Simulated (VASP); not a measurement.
# Mn2B: convergence with the k-mesh and speed settings, part 4 of 5

A convergence test on Mn2B: the k-mesh and speed settings. The series runs use r2SCAN. The start is a cell from a database of measured crystal structures.

VASP 6.6.1; r2SCAN, spin-polarised from a ferromagnetic start; plane waves and PAW (Mn_pv, B).

Still holding for the runs below: The magnetic state follows from one typed start and may not be the lowest.

So far. Step 15 (Speed settings: KPAR = 2, NCORE = 4): Against the first of the series the energy stays within 0.01 meV an atom and the pressure within 0.01 GPa, after 17 cycles in 42 s.

## 16. Speed settings: KPAR = 8, NCORE = 1

Input file INCAR:

```
SYSTEM = Mn2B
PREC = Accurate
ENCUT = 420
EDIFF = 1E-06
NELM = 100
ISMEAR = -1
SIGMA = 0.05
LREAL = .FALSE.
ALGO = Normal
METAGGA = R2SCAN
LASPH = .TRUE.
NBANDS = 48
ISPIN = 2
MAGMOM = 4 4 4 4 0 0
LMAXMIX = 4
LORBIT = 11
LWAVE = .FALSE.
LCHARG = .FALSE.
KPAR = 8
NCORE = 1
ISIF = 2
```

Input file POSCAR:

```
Mn2B
1.0
   -2.5740000000      2.5740000000      2.1040000000
    2.5740000000     -2.5740000000      2.1040000000
    2.5740000000      2.5740000000     -2.1040000000
Mn B
4 2
Direct
    0.6630000000      0.1630000000      0.8260000000
    0.1630000000      0.3370000000      0.5000000000
    0.3370000000      0.8370000000      0.1740000000
    0.8370000000      0.6630000000      0.5000000000
    0.2500000000      0.2500000000      0.0000000000
    0.7500000000      0.7500000000      0.0000000000
```

Input file KPOINTS:

```
Automatic mesh
0
Gamma
7 7 7
0 0 0
```

PAW data sets: Mn_pv and B (PBE family, release 64).

Run with:

```sh
> mpirun -np 8 vasp_std
```

Log:

```text
[... set-up lines as in an earlier step ...]
 entering main loop
       N       E                     dE             d eps       ncg     rms          rms(c)
[... 1 cycle as in an earlier step ...]
DAV:   2    -0.426375067049E+02   -0.69027E+03   -0.64617E+03  7696   0.457E+02
DAV:   3    -0.899822605408E+02   -0.47345E+02   -0.45863E+02  8472   0.134E+02
DAV:   4    -0.907301015592E+02   -0.74784E+00   -0.74652E+00  8336   0.176E+01
DAV:   5    -0.907408739711E+02   -0.10772E-01   -0.10772E-01  8488   0.208E+00    0.431E+01
DAV:   6    -0.759155932616E+02    0.14825E+02   -0.43505E+01  8448   0.702E+01    0.223E+01
DAV:   7    -0.749493750324E+02    0.96622E+00   -0.83720E+00  8320   0.256E+01    0.962E+00
DAV:   8    -0.750175509034E+02   -0.68176E-01   -0.28794E-01  8120   0.271E+00    0.378E+00
DAV:   9    -0.749961052057E+02    0.21446E-01   -0.74713E-02  8704   0.240E+00    0.958E-01
DAV:  10    -0.749996556950E+02   -0.35505E-02   -0.16993E-02  7904   0.894E-01    0.325E-01
[... 1 cycle as in an earlier step ...]
DAV:  12    -0.750008438067E+02   -0.15767E-03   -0.54091E-04  8304   0.125E-01    0.111E-01
DAV:  13    -0.750009975007E+02   -0.15369E-03   -0.14449E-04  8528   0.630E-02    0.480E-02
DAV:  14    -0.750009945342E+02    0.29665E-05   -0.39271E-05  8152   0.429E-02    0.183E-02
DAV:  15    -0.750010084053E+02   -0.13871E-04   -0.83624E-06  7568   0.178E-02    0.776E-03
DAV:  16    -0.750010071735E+02    0.12318E-05   -0.15100E-06  4792   0.699E-03    0.396E-03
DAV:  17    -0.750010075389E+02   -0.36542E-06   -0.28428E-07  4080   0.309E-03
   1 F= -.75001008E+02 E0= -.74982844E+02  d E =-.363263E-01  mag=     7.7931
```

Run time: 39 s. Hardware: 8 MPI ranks of Intel Xeon 6975P-C (Granite Rapids), shared host; peak memory 2.1 GiB.

From OUTCAR (step 16):

```text
  Total       -0.3937124     -0.3937124     -1.0162070      0.0000000     -0.0000000     -0.0000000
  in kB      -11.3127167    -11.3127167    -29.1991327      0.0000000     -0.0000000     -0.0000000
  external PRESSURE =     -17.2748554 kB  Pullay stress =       0.0000000 kB

[... 6 parts as in an earlier step ...]

[... 1 further part left out ...]
[key lines of the parts left out:]
E-fermi :   9.8635
```

Against the first of the series the energy stays within 0.01 meV an atom and the pressure within 0.01 GPa, after 17 cycles in 39 s.

## 17. Speed settings: LREAL = Auto

Changes to INCAR since step 16:

```diff
@@ -7,3 +7,3 @@
 SIGMA = 0.05
-LREAL = .FALSE.
+LREAL = Auto
 ALGO = Normal
@@ -19,3 +19,2 @@
 KPAR = 8
-NCORE = 1
 ISIF = 2
```

POSCAR is that of step 16.

KPOINTS is that of step 16.

Run with:

```sh
> mpirun -np 8 vasp_std
```

Log:

```text
[banner, memory and clock lines left out]
running    8 mpi-ranks, on    1 nodes
[...]
[... a notice as in an earlier step ...]

|                                                                             |
|               ----> ADVICE to this user running VASP <----                  |
|                                                                             |
|     You have a (more or less) 'small supercell' and for smaller cells       |
|     it is recommended to use the reciprocal-space projection scheme!        |
|     The real-space optimization is not efficient for small cells and it     |
|     is also less accurate ...                                               |
|     Therefore, set LREAL=.FALSE. in the INCAR file.                         |
|                                                                             |

 [... a notice as in an earlier step ...]

 LDA part: xc-table for (None), standard interpolation
 POSCAR, INCAR and KPOINTS ok, starting setup
[...]
entering main loop
       N       E                     dE             d eps       ncg     rms          rms(c)
DAV:   1     0.647631604214E+03    0.64763E+03   -0.27699E+04  7768   0.146E+03
DAV:   2    -0.426401791334E+02   -0.69027E+03   -0.64617E+03  7696   0.457E+02
DAV:   3    -0.899847363933E+02   -0.47345E+02   -0.45863E+02  8472   0.134E+02
DAV:   4    -0.907326290076E+02   -0.74789E+00   -0.74657E+00  8336   0.176E+01
[...]
DAV:  15    -0.750029175387E+02   -0.13914E-04   -0.84137E-06  7584   0.178E-02    0.777E-03
DAV:  16    -0.750029163163E+02    0.12224E-05   -0.15153E-06  4792   0.699E-03    0.396E-03
DAV:  17    -0.750029166769E+02   -0.36060E-06   -0.28514E-07  4080   0.309E-03
   1 F= -.75002917E+02 E0= -.74984748E+02  d E =-.363371E-01  mag=     7.7935
```

Wall time 49 s (8 MPI ranks); peak memory 2 GiB.

OUTCAR, selected parts (step 17):

```text
  Total       -0.3905702     -0.3905702     -1.0073545      0.0000000     -0.0000000      0.0000000
  in kB      -11.2224300    -11.2224300    -28.9447687      0.0000000     -0.0000000      0.0000000
  external PRESSURE =     -17.1298762 kB  Pullay stress =       0.0000000 kB

 POSITION                                       TOTAL-FORCE (eV/Angst)
 -----------------------------------------------------------------------------------
      0.83912      3.41312     -0.00000         0.165516      0.165516     -0.000000
      1.73488      0.83912      0.00000        -0.165516      0.165516     -0.000000
      1.73488     -0.83912      2.10400        -0.165516     -0.165516      0.000000
      0.83912      1.73488      2.10400         0.165516     -0.165516     -0.000000
      0.00000      0.00000      1.05200         0.000000     -0.000000     -0.000000
      0.00000      0.00000      3.15600         0.000000     -0.000000     -0.000000
 -----------------------------------------------------------------------------------
    total drift:                                0.000000     -0.000000     -0.000000

  FREE ENERGIE OF THE ION-ELECTRON SYSTEM (eV)
  ---------------------------------------------------
  free  energy   TOTEN  =       -75.0029166769 eV

  energy  without entropy=      -74.9665795314  energy(sigma->0) =      -74.98474810

 magnetization (x)
# of ion       s       p       d       tot
------------------------------------------
    1       -0.004  -0.022   2.115   2.089
    2       -0.004  -0.022   2.115   2.089
    3       -0.004  -0.022   2.115   2.089
    4       -0.004  -0.022   2.115   2.089
    5       -0.047  -0.154   0.000  -0.200
    6       -0.047  -0.154   0.000  -0.200
--------------------------------------------------
tot         -0.108  -0.397   8.460   7.956

[... 2 parts as in an earlier step ...]

[... 1 further part left out ...]
[key lines of the parts left out:]
E-fermi :   9.8633
```

Against the first of the series the energy moves by -0.32 meV an atom and the pressure by +0.01 GPa, after 17 cycles in 49 s.

## 18. Speed settings: NSIM = 1

Changes to INCAR since step 17:

```diff
@@ -7,3 +7,3 @@
 SIGMA = 0.05
-LREAL = Auto
+LREAL = .FALSE.
 ALGO = Normal
@@ -20 +20,2 @@
 ISIF = 2
+NSIM = 1
```

POSCAR is that of step 17.

KPOINTS is that of step 17.

Run with:

```sh
> mpirun -np 8 vasp_std
```

Log:

```text
[... set-up lines as in an earlier step ...]
 entering main loop
       N       E                     dE             d eps       ncg     rms          rms(c)
DAV:   1     0.758071492599E+03    0.75807E+03   -0.25109E+04  7870   0.146E+03
DAV:   2    -0.319761718361E+01   -0.76127E+03   -0.69577E+03  7682   0.468E+02
DAV:   3    -0.874228066632E+02   -0.84225E+02   -0.76248E+02  7930   0.172E+02
DAV:   4    -0.907067427556E+02   -0.32839E+01   -0.32334E+01  8352   0.342E+01
[...]
DAV:  15    -0.750010090238E+02   -0.12861E-04   -0.82623E-06  7178   0.178E-02    0.767E-03
DAV:  16    -0.750010075735E+02    0.14503E-05   -0.14418E-06  4288   0.708E-03    0.397E-03
DAV:  17    -0.750010074087E+02    0.16483E-06   -0.30091E-07  3968   0.335E-03
   1 F= -.75001007E+02 E0= -.74982844E+02  d E =-.363262E-01  mag=     7.7931
```

Wall time 38 s (8 MPI ranks); peak memory 2 GiB; 4.9 min of CPU time.

From OUTCAR (step 18):

```text
  Total       -0.3930102     -0.3930102     -1.0153983      0.0000000     -0.0000000      0.0000000
  in kB      -11.2925375    -11.2925375    -29.1758965      0.0000000     -0.0000000      0.0000000
  external PRESSURE =     -17.2536572 kB  Pullay stress =       0.0000000 kB

 POSITION                                       TOTAL-FORCE (eV/Angst)
 -----------------------------------------------------------------------------------
      0.83912      3.41312     -0.00000         0.165115      0.165115     -0.000000
      1.73488      0.83912      0.00000        -0.165115      0.165115      0.000000
      1.73488     -0.83912      2.10400        -0.165115     -0.165115     -0.000000
      0.83912      1.73488      2.10400         0.165115     -0.165115     -0.000000
      0.00000      0.00000      1.05200         0.000000     -0.000000     -0.000000
      0.00000      0.00000      3.15600         0.000000     -0.000000     -0.000000
 -----------------------------------------------------------------------------------
    total drift:                                0.000000     -0.000000     -0.000000

  FREE ENERGIE OF THE ION-ELECTRON SYSTEM (eV)
  ---------------------------------------------------
  free  energy   TOTEN  =       -75.0010074087 eV

  energy  without entropy=      -74.9646811966  energy(sigma->0) =      -74.98284430

[... 3 parts as in an earlier step ...]

[... 1 further part left out ...]
[key lines of the parts left out:]
E-fermi :   9.8635
```

Against the first of the series the energy stays within 0.01 meV an atom and the pressure within 0.01 GPa, after 17 cycles in 38 s.

## 19. Speed settings: NSIM = 8

Changes to INCAR since step 18:

```diff
@@ -20,2 +20,2 @@
 ISIF = 2
-NSIM = 1
+NSIM = 8
```

POSCAR is that of step 18.

KPOINTS is that of step 18.

Run with:

```sh
> mpirun -np 8 vasp_std
```

Log:

```text
[... set-up lines as in an earlier step ...]
 entering main loop
       N       E                     dE             d eps       ncg     rms          rms(c)
DAV:   1     0.505235409661E+03    0.50524E+03   -0.30198E+04  7680   0.146E+03
DAV:   2    -0.680617606495E+02   -0.57330E+03   -0.54900E+03  7824   0.418E+02
DAV:   3    -0.905209095226E+02   -0.22459E+02   -0.22290E+02  9360   0.953E+01
DAV:   4    -0.907371563693E+02   -0.21625E+00   -0.21622E+00  8160   0.946E+00
[...]
DAV:  15    -0.750010066093E+02   -0.11773E-04   -0.82585E-06  8144   0.177E-02    0.772E-03
DAV:  16    -0.750010078942E+02   -0.12848E-05   -0.13882E-06  5536   0.648E-03    0.381E-03
DAV:  17    -0.750010076762E+02    0.21798E-06   -0.24447E-07  4112   0.277E-03
   1 F= -.75001008E+02 E0= -.74982845E+02  d E =-.363261E-01  mag=     7.7931
```

Run time: 42 s. Hardware: 8 MPI ranks; peak memory 2.1 GiB.

From OUTCAR (step 19):

```text
  Total       -0.3942309     -0.3942309     -1.0166443      0.0000000     -0.0000000     -0.0000000
  in kB      -11.3276127    -11.3276127    -29.2116987      0.0000000     -0.0000000     -0.0000000
  external PRESSURE =     -17.2889747 kB  Pullay stress =       0.0000000 kB

 POSITION                                       TOTAL-FORCE (eV/Angst)
 -----------------------------------------------------------------------------------
      0.83912      3.41312     -0.00000         0.165154      0.165154      0.000000
      1.73488      0.83912      0.00000        -0.165154      0.165154      0.000000
      1.73488     -0.83912      2.10400        -0.165154     -0.165154     -0.000000
      0.83912      1.73488      2.10400         0.165154     -0.165154     -0.000000
      0.00000      0.00000      1.05200        -0.000000     -0.000000      0.000000
      0.00000      0.00000      3.15600         0.000000     -0.000000      0.000000
 -----------------------------------------------------------------------------------
    total drift:                                0.000000     -0.000000     -0.000000

  FREE ENERGIE OF THE ION-ELECTRON SYSTEM (eV)
  ---------------------------------------------------
  free  energy   TOTEN  =       -75.0010076762 eV

  energy  without entropy=      -74.9646815517  energy(sigma->0) =      -74.98284461

[... 3 parts as in an earlier step ...]

[... 1 further part left out ...]
[key lines of the parts left out:]
E-fermi :   9.8635
```

Against the first of the series the energy stays within 0.01 meV an atom and the pressure within 0.01 GPa, after 17 cycles in 42 s.

## 20. Speed settings: ALGO = Fast

Changes to INCAR since step 19:

```diff
@@ -8,3 +8,3 @@
 LREAL = .FALSE.
-ALGO = Normal
+ALGO = Fast
 METAGGA = R2SCAN
@@ -20,2 +20 @@
 ISIF = 2
-NSIM = 8
```

POSCAR is that of step 19.

KPOINTS is that of step 19.

Run with:

```sh
> mpirun -np 8 vasp_std
```

Log:

```text
[... set-up lines as in an earlier step ...]
 entering main loop
       N       E                     dE             d eps       ncg     rms          rms(c)
[... 5 cycles as in an earlier step ...]
RMM:   6    -0.762036847636E+02    0.14537E+02   -0.50153E+01  8636   0.468E+01    0.222E+01
RMM:   7    -0.749789013287E+02    0.12248E+01   -0.40539E+00  8208   0.119E+01    0.940E+00
RMM:   8    -0.750088483609E+02   -0.29947E-01   -0.11260E-01  8764   0.185E+00    0.347E+00
RMM:   9    -0.749961612310E+02    0.12687E-01   -0.57183E-02  8951   0.147E+00    0.908E-01
[...]
RMM:  19    -0.750010075667E+02   -0.13562E-05   -0.74183E-08  4312   0.149E-03    0.726E-04
RMM:  20    -0.750010063915E+02    0.11752E-05   -0.23078E-08  3166   0.965E-04    0.415E-04
RMM:  21    -0.750010066589E+02   -0.26740E-06   -0.23001E-09  1531   0.675E-04
   1 F= -.75001007E+02 E0= -.74982845E+02  d E =-.363233E-01  mag=     7.7931
```

It took 69 s on 8 MPI ranks; peak memory 2.1 GiB; 9.1 min of CPU time.

From OUTCAR (step 20):

```text
  Total       -0.3982295     -0.3982295     -1.0197406      0.0000000     -0.0000000      0.0000000
  in kB      -11.4425086    -11.4425086    -29.3006659      0.0000000     -0.0000000      0.0000000
  external PRESSURE =     -17.3952277 kB  Pullay stress =       0.0000000 kB

 POSITION                                       TOTAL-FORCE (eV/Angst)
 -----------------------------------------------------------------------------------
      0.83912      3.41312     -0.00000         0.165272      0.165272     -0.000000
      1.73488      0.83912      0.00000        -0.165272      0.165272     -0.000000
      1.73488     -0.83912      2.10400        -0.165272     -0.165272      0.000000
      0.83912      1.73488      2.10400         0.165272     -0.165272      0.000000
      0.00000      0.00000      1.05200        -0.000000     -0.000000     -0.000000
      0.00000      0.00000      3.15600        -0.000000      0.000000     -0.000000
 -----------------------------------------------------------------------------------
    total drift:                                0.000000     -0.000000     -0.000000

  FREE ENERGIE OF THE ION-ELECTRON SYSTEM (eV)
  ---------------------------------------------------
  free  energy   TOTEN  =       -75.0010066589 eV

  energy  without entropy=      -74.9646834032  energy(sigma->0) =      -74.98284503

[... 3 parts as in an earlier step ...]

[... 1 further part left out ...]
[key lines of the parts left out:]
E-fermi :   9.8635
```

Against the first of the series the energy stays within 0.01 meV an atom; the pressure moves by -0.01 GPa, after 21 cycles in 69 s.

## 21. Speed settings: ISYM = 0

Changes to INCAR since step 20:

```diff
@@ -8,3 +8,3 @@
 LREAL = .FALSE.
-ALGO = Fast
+ALGO = Normal
 METAGGA = R2SCAN
@@ -20 +20,2 @@
 ISIF = 2
+ISYM = 0
```

POSCAR is that of step 20.

KPOINTS is that of step 20.

Run with:

```sh
> mpirun -np 8 vasp_std
```

Log:

```text
[... set-up lines as in an earlier step ...]
 entering main loop
       N       E                     dE             d eps       ncg     rms          rms(c)
DAV:   1     0.646617140032E+03    0.64662E+03   -0.27706E+04 33264   0.146E+03
DAV:   2    -0.427722730019E+02   -0.68939E+03   -0.64502E+03 33104   0.457E+02
DAV:   3    -0.899872227204E+02   -0.47215E+02   -0.45781E+02 36240   0.134E+02
DAV:   4    -0.907300522594E+02   -0.74283E+00   -0.74142E+00 35896   0.176E+01
[...]
DAV:  18    -0.750009720963E+02   -0.27205E-05   -0.53325E-06 32696   0.240E-02    0.664E-03
DAV:  19    -0.750009701281E+02    0.19681E-05   -0.13151E-06 16992   0.884E-03    0.355E-03
DAV:  20    -0.750009692182E+02    0.90990E-06   -0.24580E-07 16720   0.391E-03
   1 F= -.75000969E+02 E0= -.74982802E+02  d E =-.363352E-01  mag=     7.7933
```

Elapsed: 2.8 min, on 8 MPI ranks; peak memory 4.2 GiB; 22 min of CPU time.

From OUTCAR (step 21):

```text
  Total       -0.3960389     -0.3960438     -1.0173741      0.0027066      0.0025454      0.0025455
  in kB      -11.3795647    -11.3797050    -29.2326676      0.0777696      0.0731373      0.0731410
  external PRESSURE =     -17.3306458 kB  Pullay stress =       0.0000000 kB

 POSITION                                       TOTAL-FORCE (eV/Angst)
 -----------------------------------------------------------------------------------
      0.83912      3.41312     -0.00000         0.165412      0.165404     -0.000006
      1.73488      0.83912      0.00000        -0.165130      0.165108     -0.000000
      1.73488     -0.83912      2.10400        -0.165409     -0.165413      0.000006
      0.83912      1.73488      2.10400         0.165090     -0.165111     -0.000000
      0.00000      0.00000      1.05200         0.000117     -0.000091      0.000000
      0.00000      0.00000      3.15600        -0.000078      0.000104      0.000000
 -----------------------------------------------------------------------------------
    total drift:                               -0.000033     -0.000010     -0.000000

  FREE ENERGIE OF THE ION-ELECTRON SYSTEM (eV)
  ---------------------------------------------------
  free  energy   TOTEN  =       -75.0009692182 eV

  energy  without entropy=      -74.9646339936  energy(sigma->0) =      -74.98280161

[... 2 parts as in an earlier step ...]

[... 2 further parts left out ...]
[key lines of the parts left out:]
E-fermi :   9.8635
```

Against the first of the series the energy moves by +0.01 meV an atom and the pressure by -0.01 GPa, after 20 cycles in 2.8 min.

[end of part 4 of 5]

[Lines on the potential files, build, host, timing and source positions are cut from VASP's logs without a mark.]

[Logs are printed without paths, hosts, clocks, repeated set-up lines and the standing remarks that a program may print on its own settings, such as how far it seeks lower states.]

[Hosts, paths, dates, database ids (printed as entryN), source tags and the programs' standing remarks are cut or masked in the printed files.]

[A measured line is paired with the nearest computed mode of its activity, which favours agreement.]

[In band tables of VASP the shares of atoms and orbitals are scaled to a sum of 1 inside the atoms' spheres.]
